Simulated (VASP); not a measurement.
# NaF (I4/mmm) in VASP: single point with r2SCAN

Aim: the single point of NaF with r2SCAN.

Everything below comes from runs of VASP 6.6.1. Logs are shortened: lines on timing, memory, paths and dates and some standing lists are left out, and cuts for length are marked.

## Step 1: Starting point

It takes space group I4/mmm (No. 139, tetragonal). The conventional cell has a = 3.323 Å, b = 3.323 Å, c = 4.556 Å, α = 90.00°, β = 90.00°, γ = 90.00°. Around F (site symmetry 4/mmm) lie 6 Na at 2.28 to 2.35 Å. Around Na (site symmetry 4/mmm) lie 6 F at 2.28 to 2.35 Å.

The cell was built by a generator and needn't be a form met in nature.

## Step 2: Single point, r2SCAN

Input file POSCAR:

```
NaF
1.0
    3.3230000000      0.0000000000      0.0000000000
    0.0000000000      3.3230000000      0.0000000000
    0.0000000000      0.0000000000      4.5555448954
F Na
2 2
Direct
    0.0000000000      0.0000000000      0.0000000000
    0.5000000000      0.5000000000      0.5000000000
    0.5000000000      0.5000000000      0.0000000000
    0.0000000000      0.0000000000      0.5000000000
```

Input file INCAR.step1:

```
ALGO = Normal
EDIFF = 1E-4
ENCUT = 520
GGA = PE
ISMEAR = 0
LASPH = True
LCHARG = False
LREAL = False
LWAVE = True
NBANDS = 22
NELM = 80
PREC = Accurate
SIGMA = 0.01
```

Input file INCAR.step2:

```
ALGO = Normal
EDIFF = 1E-6
ENCUT = 520
ISIF = 2
ISMEAR = 0
ISTART = 1
LASPH = True
LCHARG = False
LMIXTAU = True
LREAL = False
LWAVE = False
METAGGA = R2SCAN
NBANDS = 22
NELM = 80
PREC = Accurate
SIGMA = 0.01
```

Input file KPOINTS:

```
k-points
0
Gamma
  8 8 6
```

Potentials or basis: VASP PAW PBE potentials, release 64 (F, Na_pv).

The run is started by

```console
$ cat potpaw_PBE.64/F/POTCAR potpaw_PBE.64/Na_pv/POTCAR > POTCAR
$ cp INCAR.step1 INCAR
$ mpirun -np 1 vasp_std > vasp.out
$ cp INCAR.step2 INCAR
$ mpirun -np 1 vasp_std > vasp.out
```

OUTCAR:

```text
EDIFF = 1E-6
   ENCUT = 520
   ISIF = 2
   ISMEAR = 0
   ISTART = 1
   LASPH = True
   LREAL = False
   METAGGA = R2SCAN
   NELM = 80
   PREC = Accurate

 ion  position               nearest neighbor table
   1  0.000  0.000  0.000-   4 2.28   4 2.28
   2  0.500  0.500  0.500-   3 2.28   3 2.28
   3  0.500  0.500  0.000-   2 2.28   2 2.28
   4  0.000  0.000  0.500-   1 2.28   1 2.28

  LATTYP: Found a simple tetragonal cell.
 ALAT       =     3.3230000000
 C/A-ratio  =     1.3709132998

  Lattice vectors:

 A1 = (   3.3230000000,   0.0000000000,   0.0000000000)
 A2 = (   0.0000000000,   3.3230000000,   0.0000000000)
 A3 = (   0.0000000000,   0.0000000000,   4.5555448954)

Analysis of symmetry for initial positions (statically):
=====================================================================
 Subroutine PRICEL returns following result:

  LATTYP: Found a body centered tetragonal cell.
 ALAT       =     3.3230000000
 C/A-ratio  =     1.3709132998

  Lattice vectors:

 A1 = (  -1.6615000000,  -1.6615000000,  -2.2777724477)
 A2 = (   1.6615000000,   1.6615000000,  -2.2777724477)
 A3 = (   1.6615000000,  -1.6615000000,   2.2777724477)

   2 primitive cells build up your supercell.

 Routine SETGRP: Setting up the symmetry group for a
 simple tetragonal supercell.

 Subroutine GETGRP returns: Found 16 space group operations
 (whereof 16 operations were pure point group operations)
 out of a pool of 16 trial point group operations.

The static configuration has the point symmetry D_4h.

Analysis of symmetry for dynamics (positions and initial velocities):
=====================================================================
 Subroutine PRICEL returns following result:

  LATTYP: Found a body centered tetragonal cell.
 ALAT       =     3.3230000000
 C/A-ratio  =     1.3709132998

  Lattice vectors:

 A1 = (  -1.6615000000,  -1.6615000000,  -2.2777724477)
 A2 = (   1.6615000000,   1.6615000000,  -2.2777724477)
 A3 = (   1.6615000000,  -1.6615000000,   2.2777724477)

   2 primitive cells build up your supercell.

 Routine SETGRP: Setting up the symmetry group for a
 simple tetragonal supercell.

 Subroutine GETGRP returns: Found 16 space group operations
 (whereof 16 operations were pure point group operations)
 out of a pool of 16 trial point group operations.

The dynamic configuration has the point symmetry D_4h.

 Subroutine INISYM returns: Found 16 space group operations
 (whereof 16 operations are pure point group operations),
 and found     2 'primitive' translations

----------------------------------------------------------------------------------------

                                     Primitive cell

  volume of cell :      25.1519

  direct lattice vectors                    reciprocal lattice vectors
    -1.661500000 -1.661500000 -2.277772448    -0.000000000 -0.300932892 -0.219512709
     1.661500000  1.661500000 -2.277772448     0.300932892  0.000000000 -0.219512709
     1.661500000 -1.661500000  2.277772448     0.300932892 -0.300932892  0.000000000

  length of vectors
     3.272523770  3.272523770  3.272523770     0.372486825  0.372486825  0.425583377

  position of ions in fractional coordinates (direct lattice)
     0.000000000  0.000000000  0.000000000
     0.500000000  0.500000000  0.000000000

  ion indices of the primitive-cell ions
   primitive index   ion index
                 1           1
                 2           4

----------------------------------------------------------------------------------------

 KPOINTS: k-points

Automatic generation of k-mesh.
 Grid dimensions read from file:
 generate k-points for:    8    8    6

 Generating k-lattice:

  Cartesian coordinates                     Fractional coordinates (reciprocal lattice)
     0.037616611  0.000000000  0.000000000     0.125000000  0.000000000  0.000000000
     0.000000000  0.037616611  0.000000000     0.000000000  0.125000000  0.000000000
     0.000000000  0.000000000  0.036585451     0.000000000  0.000000000  0.166666667

  Length of vectors
     0.037616611  0.037616611  0.036585451

  Shift w.r.t. Gamma in fractional coordinates (k-lattice)
     0.000000000  0.000000000  0.000000000

 Subroutine IBZKPT returns following result:
 ===========================================

 Found     60 irreducible k-points:

 Following reciprocal coordinates:
            Coordinates               Weight
  0.000000  0.000000  0.000000      1.000000
  0.125000  0.000000  0.000000      4.000000
  0.250000  0.000000  0.000000      4.000000
  0.375000  0.000000  0.000000      4.000000
  0.500000  0.000000  0.000000      2.000000
  0.125000  0.125000  0.000000      4.000000
[... 16 lines left out ...]
  0.375000  0.125000  0.166667     16.000000
  0.500000  0.125000  0.166667      8.000000
 [... further k-points ...]
   k-points           NKPTS =     60   k-points in BZ     NKDIM =     60   number of bands    NBANDS=     22
   number of dos      NEDOS =    301   number of ions     NIONS =      4
   total plane-waves  NPLWV =  28224
   dimension x,y,z NGX =    28 NGY =   28 NGZ =   36
   dimension x,y,z NGXF=    56 NGYF=   56 NGZF=   72
   ions per type =               2   2
   NGX,Y,Z   is equivalent  to a cutoff of  14.01, 14.01, 13.14 a.u.
   NGXF,Y,Z  is equivalent  to a cutoff of  28.02, 28.02, 26.28 a.u.
 SYSTEM =  unknown system
   PREC   = accura    normal or accurate (medium, high low for compatibility)
   ISTART =      1    job   : 0-new  1-cont  2-samecut
   ICHARG =      0    charge: 1-file 2-atom 10-const
   ISPIN  =      1    spin polarized calculation?
   LNONCOLLINEAR =      F non collinear calculations
   LSORBIT =      F    spin-orbit coupling
   LASPH  =      T    aspherical Exc in radial PAW
   ENCUT  =  520.0 eV  38.22 Ry    6.18 a.u.   6.18  6.18  8.47*2*pi/ulx,y,z
   NELM   =     80;   NELMIN=  2; NELMDL=  0     # of ELM steps
   EDIFF  = 0.1E-05   stopping-criterion for ELM
   LREAL  =      F    real-space projection
   EDIFFG = 0.1E-04   stopping-criterion for IOM
   NSW    =      0    number of steps for IOM
   IBRION =     -1    ionic relax: 0-MD 1-quasi-New 2-CG
   NFREE  =      0    steps in history (QN), initial steepest desc. (CG)
   ISIF   =      2    stress and relaxation
   ISYM   =      2    0-nonsym 1-usesym 2-fastsym
   POTIM  = 0.5000    time-step for ionic-motion
   TEBEG  =    0.0;   TEEND  =   0.0 temperature during run
   PSTRESS=    0.0 pullay stress
   NELECT =      28.0000    total number of electrons
   NUPDOWN=      -1.0000    fix difference up-down
   EMIN   =  10.00;   EMAX   =-10.00  energy-range for DOS
   EFERMI =   0.00;   METHOD = LEGACY
   ISMEAR =     0;   SIGMA  =   0.01  broadening in eV -4-tet -1-fermi 0-gaus
   EFERMI_NEDOS =   21; number of points for ismear=-14 and -15
   IALGO  =     38    algorithm
   IMIX   =      4    mixing-type and parameters
     AMIX     =   0.40;   BMIX     =  1.00
     AMIX_MAG =   1.60;   BMIX_MAG =  1.00
  volume/ion in A,a.u.               =      12.58        84.87
  Fermi-wavevector in a.u.,A,eV,Ry     =   1.346668  2.544833 24.674361  1.813514
  Thomas-Fermi vector in A             =   2.474481
   LORBIT       =      0    0 simple, 1 ext, 2 COOP (PROOUT), +10 PAW based schemes
   METAGGA = R2SCAN    functional components
   LHFCALC =     F    Hartree Fock is set to
   AEXX    =    0.0000 exact exchange contribution
   IVDW    =     0    specifies the selected vdW correction
   LEPSILON=     F    determine dielectric tensor
   LRPA    =     F    only Hartree local field effects (RPA)
 non-spin polarized calculation
 Gauss-broadening in eV      SIGMA  =   0.01
  energy-cutoff  :      520.00
  volume of cell :       50.30
 maximum number of plane-waves:      1380
 NGX is ok and might be reduce to    28
   NGX = 13   NGY = 13   NGZ = 17

 number of electron      28.0000008 magnetization

 Free energy of the ion-electron system (eV)
  ---------------------------------------------------
  ext. energy  EPLUGINS =         0.00000000
  ---------------------------------------------------
  free energy    TOTEN  =       -25.18257344 eV

  energy without entropy =      -25.18257344  energy(sigma->0) =      -25.18257344

 E-fermi :  -2.7239     XC(G=0):  -9.7142

 val. band max:       -2.7707339457   @ k =   0.0000   0.0000   0.0000
 cond. band min:       4.3362338423   @ k =   0.0000   0.0000   0.0000
 fundamental gap:      7.1069677880
 Fermi energy:        -2.7239440389

 k-point     1 :       0.0000    0.0000    0.0000
  band No.  band energies     occupation
      1     -23.0502      2.00000
      2     -22.8128      2.00000
      3     -22.4216      2.00000
      4     -22.3562      2.00000
      5     -22.3562      2.00000
      6     -22.3033      2.00000
[... 14 lines left out ...]
     21      17.0831      0.00000
     22      17.9452      0.00000

 k-point     2 :       0.1250    0.0000    0.0000
  band No.  band energies     occupation
      1     -23.0997      2.00000
      2     -22.9062      2.00000
      3     -22.4157      2.00000
      4     -22.3525      2.00000
      5     -22.3036      2.00000
      6     -22.2973      2.00000
[... 14 lines left out ...]
     21      17.1608      0.00000
     22      17.5775      0.00000

 k-point     3 :       0.2500    0.0000    0.0000
  band No.  band energies     occupation
      1     -23.1930      2.00000
      2     -23.0659      2.00000
      3     -22.3993      2.00000
      4     -22.3426      2.00000
      5     -22.3087      2.00000
      6     -22.3051      2.00000
[... 14 lines left out ...]
     21      17.4163      0.00000
     22      17.7302      0.00000
[... 476 lines left out ...]
 k-point    23 :       0.3750    0.1250    0.1667
  band No.  band energies     occupation
      1     -23.2736      2.00000
      2     -23.2229      2.00000
      3     -22.3577      2.00000
      4     -22.3374      2.00000
      5     -22.3198      2.00000
      6     -22.3171      2.00000
[... 14 lines left out ...]
     21      17.1014      0.00000
     22      17.9877      0.00000

 k-point    24 :       0.5000    0.1250    0.1667
  band No.  band energies     occupation
      1     -23.2722      2.00000
      2     -23.2722      2.00000
      3     -22.3380      2.00000
      4     -22.3380      2.00000
      5     -22.3245      2.00000
      6     -22.3245      2.00000
[... 14 lines left out ...]
     21      17.5649      0.00000
     22      17.5649      0.00000

 [... further k-points ...]
[... 5 lines left out ...]
  --------------------------------------------------------------------------------------
  -------------------------------------------------------------------------------------
  Total       -0.9886566     -0.9886566     -0.1359101      0.0000000      0.0000000     -0.0000000
  in kB      -31.4887227    -31.4887227     -4.3287383      0.0000000      0.0000000     -0.0000000
  external PRESSURE =     -22.4353946 kB  Pullay stress =       0.0000000 kB

 VOLUME and BASIS-vectors are now :
 -----------------------------------------------------------------------------
  energy-cutoff  :      520.00
  volume of cell :       50.30
      direct lattice vectors                 reciprocal lattice vectors
     3.323000000  0.000000000  0.000000000     0.300932892  0.000000000  0.000000000
     0.000000000  3.323000000  0.000000000     0.000000000  0.300932892  0.000000000
     0.000000000  0.000000000  4.555544895     0.000000000  0.000000000  0.219512709

 POSITION                                       TOTAL-FORCE (eV/Angst)
 -----------------------------------------------------------------------------------
      0.00000      0.00000      0.00000        -0.000000     -0.000000      0.000000
      1.66150      1.66150      2.27777         0.000000      0.000000     -0.000000
      1.66150      1.66150      0.00000         0.000000      0.000000      0.000000
      0.00000      0.00000      2.27777        -0.000000     -0.000000      0.000000
 -----------------------------------------------------------------------------------
    total drift:                                0.000000      0.000000      0.000000

  FREE ENERGIE OF THE ION-ELECTRON SYSTEM (eV)
  ---------------------------------------------------
  free  energy   TOTEN  =       -25.1825734371 eV

  energy  without entropy=      -25.1825734371  energy(sigma->0) =      -25.18257344
```

It took 2.9 min on 1 thread of Intel Xeon Platinum 8375C at 2.90GHz (Ice Lake), shared host; peak memory 0.19 GiB.

Results:

```yaml
Free_energy: -25.1826 eV
Pressure: -2.2 GPa
Band_gap_on_the_k_mesh: 7.11 eV
```

Levels at points of the mesh, in eV from the valence-band top:
```csv
k point,band 10,band 11,band 12,band 13,band 14,band 15,band 16,band 17,band 18,band 19
"(0.00, 0.00, 0.00)",-0.43,-0.43,0.00,0.00,0.00,7.11,13.67,14.25,14.81,19.64
"(0.50, 0.00, 0.00)",-1.11,-0.54,-0.54,-0.26,-0.26,11.13,11.13,14.81,14.81,18.27
"(0.50, 0.50, 0.00)",-1.26,-0.40,-0.40,-0.36,-0.36,13.82,13.82,13.99,13.99,14.69
"(0.00, 0.00, 0.50)",-0.88,-0.23,-0.23,-0.23,-0.23,9.59,9.59,15.47,15.47,20.23
"(0.50, 0.00, 0.50)",-1.53,-0.27,-0.27,-0.25,-0.25,11.55,11.55,13.31,13.31,21.00
"(0.50, 0.50, 0.50)",-0.85,-0.85,-0.85,-0.59,-0.59,13.90,13.90,13.90,13.90,16.43
```

Caveat: the PAW data sets were made with another functional, which shifts forces and pressure a little. A k mesh can miss the band edges.
